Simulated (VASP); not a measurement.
OSZICAR of a VASP run on Br (space group Cmce):

**OSZICAR**
```
...
DAV:   7    -0.655077560486E+01    0.93791E-01   -0.45810E-01   690   0.399E+00    0.596E-01
DAV:   8    -0.654305061261E+01    0.77250E-02   -0.51370E-02   682   0.138E+00    0.287E-01
DAV:   9    -0.654333807099E+01   -0.28746E-03   -0.10101E-03   774   0.226E-01    0.988E-02
DAV:  10    -0.654370889255E+01   -0.37082E-03   -0.21480E-04   768   0.907E-02    0.636E-02
DAV:  11    -0.654397223935E+01   -0.26335E-03   -0.67864E-05   690   0.486E-02    0.368E-02
DAV:  12    -0.654434639752E+01   -0.37416E-03   -0.74700E-05   688   0.453E-02    0.449E-02
DAV:  13    -0.654456530246E+01   -0.21890E-03   -0.43645E-05   688   0.305E-02    0.842E-03
DAV:  14    -0.654472113597E+01   -0.15583E-03   -0.42603E-05   698   0.242E-02    0.404E-03
DAV:  15    -0.654472407016E+01   -0.29342E-05   -0.84014E-07   446   0.527E-03    0.159E-03
DAV:  16    -0.654472590780E+01   -0.18376E-05   -0.52761E-07   398   0.361E-03    0.517E-04
DAV:  17    -0.654472615188E+01   -0.24408E-06   -0.10384E-07   408   0.183E-03
   1 F= -.65447262E+01 E0= -.65447262E+01  d E =-.654473E+01
       N       E                     dE             d eps       ncg     rms          rms(c)
DAV:   1    -0.654581388677E+01   -0.10880E-02   -0.62963E-02   668   0.138E+00    0.184E-01
DAV:   2    -0.654560266871E+01    0.21122E-03   -0.18458E-03   810   0.274E-01    0.639E-02
DAV:   3    -0.654548816177E+01    0.11451E-03   -0.15522E-04   724   0.701E-02    0.357E-02
DAV:   4    -0.654546189799E+01    0.26264E-04   -0.71541E-05   762   0.469E-02    0.170E-02
DAV:   5    -0.654546588727E+01   -0.39893E-05   -0.36226E-06   686   0.119E-02    0.298E-03
DAV:   6    -0.654546874043E+01   -0.28532E-05   -0.41171E-07   386   0.368E-03    0.141E-03
DAV:   7    -0.654547232114E+01   -0.35807E-05   -0.34892E-07   380   0.249E-03    0.466E-04
DAV:   8    -0.654547470967E+01   -0.23885E-05   -0.32786E-07   386   0.215E-03    0.667E-04
DAV:   9    -0.654547491106E+01   -0.20139E-06   -0.38426E-08   412   0.870E-04
   2 F= -.65454749E+01 E0= -.65454749E+01  d E =-.748759E-03
       N       E                     dE             d eps       ncg     rms          rms(c)
DAV:   1    -0.654995573035E+01   -0.44810E-02   -0.56816E-01   658   0.414E+00    0.546E-01
DAV:   2    -0.654800733837E+01    0.19484E-02   -0.16694E-02   804   0.823E-01    0.192E-01
DAV:   3    -0.654691755539E+01    0.10898E-02   -0.14241E-03   708   0.212E-01    0.106E-01
DAV:   4    -0.654666717078E+01    0.25038E-03   -0.64596E-04   770   0.141E-01    0.506E-02
DAV:   5    -0.654671248195E+01   -0.45311E-04   -0.32719E-05   714   0.358E-02    0.907E-03
DAV:   6    -0.654675621913E+01   -0.43737E-04   -0.54327E-06   694   0.123E-02    0.412E-03
DAV:   7    -0.654683649678E+01   -0.80278E-04   -0.10134E-05   658   0.112E-02    0.146E-03
DAV:   8    -0.654686683054E+01   -0.30334E-04   -0.47641E-06   640   0.741E-03    0.171E-03
DAV:   9    -0.654686972053E+01   -0.28900E-05   -0.25613E-07   406   0.216E-03    0.570E-04
DAV:  10    -0.654687071201E+01   -0.99148E-06   -0.27161E-07   378   0.189E-03
   3 F= -.65468707E+01 E0= -.65468707E+01  d E =-.214456E-02
       N       E                     dE             d eps       ncg     rms          rms(c)
DAV:   1    -0.655854309669E+01   -0.11673E-01   -0.22866E+00   658   0.831E+00    0.108E+00
DAV:   2    -0.655045017568E+01    0.80929E-02   -0.67527E-02   800   0.165E+00    0.387E-01
DAV:   3    -0.654620463558E+01    0.42455E-02   -0.58322E-03   728   0.430E-01    0.211E-01
DAV:   4    -0.654530831542E+01    0.89632E-03   -0.25925E-03   752   0.282E-01    0.101E-01
DAV:   5    -0.654542455277E+01   -0.11624E-03   -0.12849E-04   712   0.712E-02    0.182E-02
DAV:   6    -0.654550411221E+01   -0.79559E-04   -0.18477E-05   742   0.243E-02    0.830E-03
DAV:   7    -0.654564110584E+01   -0.13699E-03   -0.15750E-05   674   0.174E-02    0.293E-03
DAV:   8    -0.654581120157E+01   -0.17010E-03   -0.37456E-05   700   0.196E-02    0.346E-03
DAV:   9    -0.654582629797E+01   -0.15096E-04   -0.17816E-06   604   0.475E-03    0.127E-03
DAV:  10    -0.654583114349E+01   -0.48455E-05   -0.96569E-07   484   0.385E-03    0.579E-04
DAV:  11    -0.654583120487E+01   -0.61389E-07   -0.68172E-08   412   0.124E-03
   4 F= -.65458312E+01 E0= -.65458312E+01  d E =-.110505E-02
       N       E                     dE             d eps       ncg     rms          rms(c)
DAV:   1    -0.655355891574E+01   -0.77278E-02   -0.11739E+00   660   0.595E+00    0.802E-01
DAV:   2    -0.654962147819E+01    0.39374E-02   -0.33875E-02   798   0.118E+00    0.277E-01
DAV:   3    -0.654747730835E+01    0.21442E-02   -0.29476E-03   716   0.303E-01    0.155E-01
DAV:   4    -0.654702147015E+01    0.45584E-03   -0.13642E-03   756   0.203E-01    0.774E-02
DAV:   5    -0.654704677886E+01   -0.25309E-04   -0.68900E-05   732   0.518E-02    0.120E-02
DAV:   6    -0.654706094758E+01   -0.14169E-04   -0.72580E-06   730   0.149E-02    0.580E-03
DAV:   7    -0.654708437782E+01   -0.23430E-04   -0.27092E-06   612   0.814E-03    0.201E-03
DAV:   8    -0.654710430943E+01   -0.19932E-04   -0.27302E-06   616   0.724E-03    0.237E-03
DAV:   9    -0.654710841038E+01   -0.41010E-05   -0.38717E-07   398   0.296E-03    0.650E-04
DAV:  10    -0.654710959786E+01   -0.11875E-05   -0.29921E-07   368   0.217E-03    0.321E-04
DAV:  11    -0.654710966965E+01   -0.71787E-07   -0.38011E-08   410   0.913E-04
   5 F= -.65471097E+01 E0= -.65471097E+01  d E =-.238352E-02
       N       E                     dE             d eps       ncg     rms          rms(c)
DAV:   1    -0.654813220038E+01   -0.10226E-02   -0.32477E-02   656   0.997E-01    0.137E-01
DAV:   2    -0.654766543927E+01    0.46676E-03   -0.11025E-03   730   0.203E-01    0.604E-02
DAV:   3    -0.654751133462E+01    0.15410E-03   -0.35464E-04   704   0.953E-02    0.416E-02
DAV:   4    -0.654750854838E+01    0.27862E-05   -0.10780E-05   760   0.192E-02    0.259E-02
DAV:   5    -0.654751106477E+01   -0.25164E-05   -0.10129E-05   656   0.179E-02    0.259E-03
DAV:   6    -0.654751160512E+01   -0.54035E-06   -0.27624E-07   386   0.363E-03
   6 F= -.65475116E+01 E0= -.65475116E+01  d E =-.401935E-03
       N       E                     dE             d eps       ncg     rms          rms(c)
DAV:   1    -0.655141600517E+01   -0.39049E-02   -0.18431E-01   654   0.238E+00    0.327E-01
DAV:   2    -0.654876045278E+01    0.26556E-02   -0.62620E-03   732   0.483E-01    0.144E-01
DAV:   3    -0.654785783136E+01    0.90262E-03   -0.20126E-03   692   0.227E-01    0.983E-02
DAV:   4    -0.654785212662E+01    0.57047E-05   -0.61958E-05   758   0.460E-02    0.614E-02
DAV:   5    -0.654788209777E+01   -0.29971E-04   -0.58472E-05   682   0.429E-02    0.622E-03
DAV:   6    -0.654788869269E+01   -0.65949E-05   -0.16695E-06   472   0.870E-03    0.495E-03
DAV:   7    -0.654789750792E+01   -0.88152E-05   -0.10123E-06   458   0.490E-03    0.156E-03
DAV:   8    -0.654790021554E+01   -0.27076E-05   -0.19142E-07   402   0.234E-03    0.734E-04
DAV:   9    -0.654790288870E+01   -0.26732E-05   -0.40841E-07   368   0.231E-03    0.162E-03
DAV:  10    -0.654790321514E+01   -0.32643E-06   -0.99506E-08   404   0.115E-03
   7 F= -.65479032E+01 E0= -.65479032E+01  d E =-.793545E-03
       N       E                     dE             d eps       ncg     rms          rms(c)
DAV:   1    -0.654812395900E+01   -0.22107E-03   -0.53095E-03   678   0.402E-01    0.664E-02
DAV:   2    -0.654802264648E+01    0.10131E-03   -0.19388E-04   662   0.838E-02    0.247E-02
DAV:   3    -0.654799089823E+01    0.31748E-04   -0.77616E-05   682   0.436E-02    0.186E-02
DAV:   4    -0.654799037740E+01    0.52083E-06   -0.20757E-06   526   0.859E-03
   8 F= -.65479904E+01 E0= -.65479904E+01  d E =-.871623E-04
       N       E                     dE             d eps       ncg     rms          rms(c)
DAV:   1    -0.654940027382E+01   -0.14094E-02   -0.47324E-02   676   0.120E+00    0.199E-01
DAV:   2    -0.654848117827E+01    0.91910E-03   -0.17442E-03   662   0.251E-01    0.741E-02
DAV:   3    -0.654818136074E+01    0.29982E-03   -0.70083E-04   670   0.131E-01    0.555E-02
DAV:   4    -0.654817977196E+01    0.15888E-05   -0.20588E-05   804   0.259E-02    0.307E-02
DAV:   5    -0.654819358736E+01   -0.13815E-04   -0.22891E-05   658   0.252E-02    0.278E-03
DAV:   6    -0.654820297635E+01   -0.93890E-05   -0.69768E-07   398   0.506E-03    0.207E-03
DAV:   7    -0.654821461404E+01   -0.11638E-04   -0.16186E-06   564   0.479E-03    0.207E-03
DAV:   8    -0.654821795397E+01   -0.33399E-05   -0.37916E-07   392   0.282E-03    0.103E-03
DAV:   9    -0.654821875862E+01   -0.80465E-06   -0.17094E-07   380   0.146E-03
   9 F= -.65482188E+01 E0= -.65482188E+01  d E =-.315543E-03
       N       E                     dE             d eps       ncg     rms          rms(c)
DAV:   1    -0.655322725141E+01   -0.50093E-02   -0.19252E-01   676   0.242E+00    0.397E-01
DAV:   2    -0.654955618389E+01    0.36711E-02   -0.70236E-03   662   0.505E-01    0.149E-01
DAV:   3    -0.654832012348E+01    0.12361E-02   -0.28602E-03   666   0.265E-01    0.111E-01
DAV:   4    -0.654830237444E+01    0.17749E-04   -0.79228E-05   822   0.512E-02    0.618E-02
DAV:   5    -0.654833771746E+01   -0.35343E-04   -0.90206E-05   654   0.505E-02    0.554E-03
DAV:   6    -0.654839491614E+01   -0.57199E-04   -0.52180E-06   644   0.118E-02    0.416E-03
DAV:   7    -0.654845930193E+01   -0.64386E-04   -0.81804E-06   648   0.103E-02    0.333E-03
DAV:   8    -0.654847745785E+01   -0.18156E-04   -0.24388E-06   616   0.547E-03    0.221E-03
DAV:   9    -0.654848104253E+01   -0.35847E-05   -0.48087E-07   382   0.258E-03    0.163E-03
DAV:  10    -0.654848140643E+01   -0.36390E-06   -0.10493E-07   404   0.132E-03
  10 F= -.65484814E+01 E0= -.65484814E+01  d E =-.578191E-03
```

### Question
Which electronic solver shows in the log?

### Answer
It is blocked Davidson (ALGO = Normal, or the opening steps of other solvers). The INCAR had ALGO = Normal.

### Question
Can the final energy be trusted as converged?

### Answer
Self-consistency was reached. It stopped with EDIFF = 1E-6, NELM = 100, NSW = 60 and EDIFFG = -0.02 after 10 ionic steps (PBE GGA, plane waves, VASP's PBE PAW potentials (set 64)). Without a dispersion term in the relaxation, distances and binding between the weakly bound layers, chains or molecules are unreliable, and so is what depends on them.

The structure comes from a measured Br entry (Cmce) of the Crystallography Open Database, whose conditions weren't checked. This run relaxes it. Symmetry was kept, so distortions that lower it aren't found. The start is the result of an earlier pass.
